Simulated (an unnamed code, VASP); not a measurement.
# Cross-check of ZrTeSe between VASP and the unnamed code, part 2 of 2

Wanted: the spread between two codes on one cell, functional and k mesh. The cell is taken from a series of runs on this material, whose earlier steps may have relaxed, scaled, displaced or heated it; both programs get it as it stands.

VASP 6.6.1 and the unnamed code.

So far: Set-up; VASP: zone-centre phonons, PBE.

## Step 3: unnamed code: zone-centre phonons, PBE

Level of this step: the unnamed code beside VASP: Kohn-Sham DFT, plane waves, PBE (unnamed code).

The unnamed code runs on its default PAW (the set named soft_2) files.

The same cell, functional, mesh and smearing now go to the unnamed code, which takes its cutoff from its data sets.

input.yaml reads:

```yaml
crystal:
  lattice:
    - [3.8904853161, 0.0, 0.0]
    - [-1.945242658, 3.3692591168, 0.0]
    - [0.0, 0.0, 30.0]
  atoms:
    - { symbol: Zr, position: [0.0, 0.0, 0.3367333867] }
    - { symbol: Se, position: [0.3333333333, 0.6666666667, 0.3860326785] }
    - { symbol: Te, position: [0.6666666667, 0.3333333333, 0.2739006014] }
  periodic: [true, true, false]
kpoints:
  mp_grid: { grid: [12, 12, 1] }
hamiltonian:
  xc: pbe
scf:
  occupations: { method: methfessel_paxton, width: 0.15 }
output:
  eigenvalues: true
phonons:
  method: dfpt
```

Command:

```sh
$ dft run input.yaml --threads 8 --pin off --max-ram 14336MiB --backend cpu --events-out ev --progress --plain --runs-dir out
```

Numbers of over 12 decimals in the logs are rounded to 6 here.

Log:

```text
Engine: dft, aarch64-unknown-linux-gnu
Pseudopotentials: kind: paw
Pseudopotential: Zr, paw, valence charge 12, recommended cutoff 420 eV (normal), Zr.paw
Pseudopotential: Se, paw, valence charge 16, recommended cutoff 420 eV (normal), Se.paw
Pseudopotential: Te, paw, valence charge 16, recommended cutoff 420 eV (normal), Te.paw
Functional definition: PBE
  parameter kappa = 0.804
  parameter beta = 0.066725
  exchange = pbe_x(kappa = kappa, mu = beta*pi^2/3)
  correlation = pbe_c(beta = beta)
Crystal: 3 atoms, lattice volume = 393.242 Å³
Basis set: ecut = 420 eV, 7805 PW (Γ), exchange–correlation on 54×54×432 points (8 copies of the dense FFT grid, shifted against one another)
Bands: 27, of which v1, the nominal top of the filled ones, is band 22 counted from 1 (21 counted from 0)
Symmetry: 6 space group operations
k-points: 43 of 144 (irreducible under 2 space group operations, time reversal used)
Non-local potential: Zr, projectors of the file, l = 0: 3, l = 1: 2, l = 2: 2, l = 3: 2
Non-local potential: Se, projectors of the file, l = 0: 2, l = 1: 2, l = 2: 3, l = 3: 1
Non-local potential: Te, projectors of the file, l = 0: 2, l = 1: 2, l = 2: 2, l = 3: 2
PAW form: soft (Blöchl's): semilocal exchange-correlation on the pseudo side does not see the compensation charge
PAW one-centre angular grid: Zr, 590 points (default); XC on 64 Gauss nodes
PAW one-centre angular grid: Se, 590 points (default); XC on 64 Gauss nodes
PAW one-centre angular grid: Te, 590 points (default); XC on 64 Gauss nodes
Initial density: superposition of atomic densities (neutral atoms: chi_scale 0, normalization atom), corrected by the library's trained network
Initial wavefunctions: pseudopotential atomic-orbital guess
Functional: x = pbe(κ = 0.804, μ = 0.219515), c = pbe(β = 0.066725)
SCF iter   1: F=—  HF=-16636.243959 eV  |F-HF|=—  |Δ(HF+E_count)|=         —  Δρ=1.36e-3  dr2=9.01e-2  ethr=1.77e-3  ⟨swp⟩=10.5  Hψ=6953  notcnv=0
preconditioner: auto → LDOS  [insulator: Δε(μ)=0.239 eV  Ē_g=7.233 eV  σ=0.150 eV  W_gap=0.68  n_scr=36 (ndim 8)  ℏωp=7.5 eV  f_vac=0.759  D(μ)=0.57/eV (n_scr^D=4)  ε∞_Penn≈2.1  β→1.0]
SCF iter   2: F=—  HF=-16636.303241 eV  |F-HF|=—  |Δ(HF+E_count)|=   5.93e-2  S|Δr|=    0.00e0  Δρ=3.60e-3  dr2=7.67e-1  ethr=2.05e-4  ⟨swp⟩=3.9  Hψ=2862  notcnv=0  defer=8  recentre
SCF iter   3: F=—  HF=-16636.237357 eV  |F-HF|=—  |Δ(HF+E_count)|=   6.59e-2  S|Δr|=    0.00e0  Δρ=5.34e-4  dr2=8.47e-3  ethr=2.05e-4  ⟨swp⟩=2.8  Hψ=1687  notcnv=0  defer=8
SCF iter   4: F=—  HF=-16636.237831 eV  |F-HF|=—  |Δ(HF+E_count)|=   4.74e-4  S|Δr|=    0.00e0  Δρ=3.31e-4  dr2=6.96e-4  ethr=1.93e-5  ⟨swp⟩=2.2  Hψ=2141  notcnv=0
SCF iter   5: F=—  HF=-16636.237695 eV  |F-HF|=—  |Δ(HF+E_count)|=   1.36e-4  S|Δr|=    0.00e0  Δρ=1.23e-4  dr2=7.33e-5  ethr=1.58e-6  ⟨swp⟩=2.6  Hψ=1938  notcnv=0
SCF iter   6: F=—  HF=-16636.237701 eV  |F-HF|=—  |Δ(HF+E_count)|=   5.67e-6  S|Δr|=    0.00e0  Δρ=4.57e-5  dr2=1.54e-5  ethr=1.67e-7  ⟨swp⟩=2.9  Hψ=2279  notcnv=0
SCF iter   7: F=—  HF=-16636.237698 eV  |F-HF|=—  |Δ(HF+E_count)|=   2.35e-6  S|Δr|=    0.00e0  Δρ=1.99e-5  dr2=2.92e-6  ethr=3.51e-8  ⟨swp⟩=3.3  Hψ=2581  notcnv=0
SCF iter   8: F=—  HF=-16636.237777 eV  |F-HF|=—  |Δ(HF+E_count)|=   7.85e-5  S|Δr|=    0.00e0  Δρ=5.47e-6  dr2=3.05e-7  ethr=6.64e-9  ⟨swp⟩=2.9  Hψ=2175  notcnv=0
SCF iter   9: F=—  HF=-16636.237777 eV  |F-HF|=—  |Δ(HF+E_count)|=   1.76e-8  S|Δr|=    0.00e0  Δρ=2.20e-6  dr2=2.41e-8  ethr=6.94e-10  ⟨swp⟩=3.4  Hψ=2048  notcnv=0
SCF iter  10: F=—  HF=-16636.237777 eV  |F-HF|=—  |Δ(HF+E_count)|=   2.90e-9  S|Δr|=    0.00e0  Δρ=5.01e-7  dr2=1.50e-9  ethr=5.49e-11  ⟨swp⟩=2.8  Hψ=2106  notcnv=0
SCF iter  11: F=—  HF=-16636.237777 eV  |F-HF|=—  |Δ(HF+E_count)|=   2.46e-9  S|Δr|=    0.00e0  Δρ=9.59e-8  dr2=1.80e-10  ethr=3.40e-12  ⟨swp⟩=3.0  Hψ=2426  notcnv=0
SCF iter  12: F=—  HF=-16636.237777 eV  |F-HF|=—  |Δ(HF+E_count)|=  2.58e-10  S|Δr|=    0.00e0  Δρ=4.17e-8  dr2=1.76e-11  ethr=1.00e-12  ⟨swp⟩=2.3  Hψ=1522  notcnv=0
SCF iter  13: F=-16636.237777 eV  HF=-16636.237777 eV  |F-HF|=1.27e-10  |Δ(HF+E_count)|=  2.98e-10  S|Δr|=    0.00e0  Δρ=1.40e-8  dr2=1.71e-12  ethr=1.00e-12  ⟨swp⟩=13.3  Hψ=7408  notcnv=0
SCF 1 converged in 13 iterations: F = -16636.237777 eV  dr2 = 1.71e-12
  greatest PAW one-centre occupation: 1.000 electrons in one spin orbital (limit 2), on the Se atom at site 1 (counted from 0), in its partial waves of l = 2
DFPT response loops at Γ: preconditioner auto → none (partly filled bands, converged f_vac=0.759); β = 0.50; Broyden in place of MSR1
SCF converged after 13 iterations
Stability not checked: this state was not tested for a lower state beside it, because cold or Methfessel-Paxton smearing, or corrected tetrahedra, fill the levels in a way that the test cannot read (fill_not_monotonic; see scf.lower_state_search)
Free energy (F): -16636.237777 eV
Harris-Foulkes:  -16636.237777 eV  (|F-HF|=1.27e-10)
Internal energy: -16636.238080 eV  (E = F + TS)
E sigma→0 (E₀):  -16636.237853 eV
Entropy (-TS):   0.000303 eV (0.101 meV/atom)
Fermi energy:    -4.900146 eV
Step filling:    the computed levels leave a gap of 0.0000 eV = 0.0 smearing widths at the electron count; against every level under it full and every level over it empty, smearing changes F+E_penalty+E_count by -0.504 meV and its σ→0 estimate by -0.580 meV
--- Per-component energies (eV) ---
  E_band       = -1398.429345
  E_kinetic    = 630.738779
  E_local      = -81295.962452  (includes V_loc(G=0)·N_el)
  E_nonlocal   = -827.391026
  E_hartree    = 40364.067209
  E_xc         = -390.291489
  E_vxc        = -393.302765  (∫ρ·V_xc dr)
  E_paw        = -9527.151930  (= ΣΔE_a)
  E_vpaw       = -240.645582  (= ΣTr[D̂ρ^β])
  E_aug_tail   = -0.000750  (compensation charges beyond the density's cutoff)
  E_ewald      = 34409.753578
  E_smearing   = 0.000303  (= −TS)
  E_closure    = -0.000000  (closes the sum)
  Σ components = -16636.237777   (vs F -16636.237777, Δ=0.00e0)
--- Band table (eV; the first three rows and the last of 43) ---
  k-point 0: bands = [... 18 lower, -7.7174, -6.5104, -4.7035, -4.7035, -4.2688, -4.2688, -3.7576, -1.1575, ... 1 higher]
  k-point 1: bands = [... 18 lower, -7.6953, -6.3447, -5.4013, -5.0647, -4.1638, -3.8944, -3.5372, -1.4996, ... 1 higher]
  k-point 2: bands = [... 18 lower, -7.6478, -6.5504, -6.0426, -5.4879, -4.2935, -3.4525, -3.2594, -1.9248, ... 1 higher]
  k-point 42: bands = [... 18 lower, -8.0068, -7.5759, -7.2658, -6.6843, -3.8484, -3.3475, -2.7461, -1.8124, ... 1 higher]
--- Phonons (Γ-DFPT): 6 representative perturbations + reference, on 43 of 144 k-points (Σ response iterations 27) ---
  k mesh reduced under 2 symmetry operations, with k and −k counted as one. Each operation leaves every solved perturbation unchanged. A smaller set is not used because it would not reduce the number of displacements times k-points to solve
  ASR residual: 5.235e-5 → 0.000e0 eV/Å²; symmetrization residual: 5.247e-5 eV/Å²
  ASR residual per site (eV/Å²): 4.19e-5 1.06e-5 5.24e-5
  Γ frequencies (cm⁻¹): 0.00 0.00 0.00 93.27 93.27 141.73 141.73 155.40 236.10
  non-analytic LO–TO correction: not included (Born effective charges unavailable; polar crystals: no LO–TO splitting at Γ)
```

Run time: 48 s. Hardware: 8 threads of Arm Neoverse V2, shared host; peak memory 2.3 GiB.

Reading the cycles: dr2 is the Hartree energy of the density residual (eV), the measure of convergence; HF is the Harris–Foulkes estimate of the energy, which meets the free energy F at convergence.

## Step 4: Differences

Known differences besides the potentials themselves: the unnamed code cuts the interaction across the vacuum, VASP repeats the sheet without a dipole correction; the data sets hold 44 valence electrons in the unnamed code (on its default PAW (the set named soft_2) files) and 24 in VASP; the cutoff is 420 eV in the unnamed code and 500 eV in VASP. Total energies have different zeros and are not compared.

Compared:

```
                  quantity  unnamed  VASP  difference
optical mode 1 to 2 (cm⁻¹)    93.3   93.6     -0.38 %
optical mode 3 to 4 (cm⁻¹)   141.7  142.7     -0.70 %
     optical mode 5 (cm⁻¹)   155.4  155.6     -0.11 %
     optical mode 6 (cm⁻¹)   236.1  236.1     -0.01 %
```

Modes are paired by rising frequency, not by their patterns, so a pair may set unlike modes beside each other; they are those without the splitting of longitudinal modes. Where the cell holds vacuum, a pressure given here is an average over it and none of the material.

## Step 5: Summary of results

| Property | Result |
| --- | --- |
| r.m.s. difference of the optical zone-centre modes, each program's sorted by frequency (zone-centre phonons, PBE) | 0.62 cm⁻¹ |
| difference in optical mode 3 to 4 (zone-centre phonons, PBE) | -0.7 % |

In words: The r.m.s. difference of the optical zone-centre modes, each program's sorted by frequency is 0.62 cm⁻¹ (zone-centre phonons, PBE). The data sets hold unlike numbers of valence electrons (44 in the unnamed code and 24 in VASP), so part of the differences may come from the potentials. Among the rows given in per cent, the largest difference of the zone-centre phonons, PBE pair is in optical mode 3 to 4, -0.7 %. Such differences can come from data sets, numerical settings and the points named under the comparisons, not from the functional's error against experiment.

[Lines on the potential files, build, host, timing and source positions are cut from VASP's logs without a mark.]

[Logs are printed without paths, hosts, clocks, repeated set-up lines and the standing remarks that a program may print on its own settings, such as how far it seeks lower states.]

[Hosts, paths, dates, database ids (printed as entryN), source tags and the programs' standing remarks are cut or masked in the printed files.]

[VASP runs that did not converge can be left out without a line of their own.]
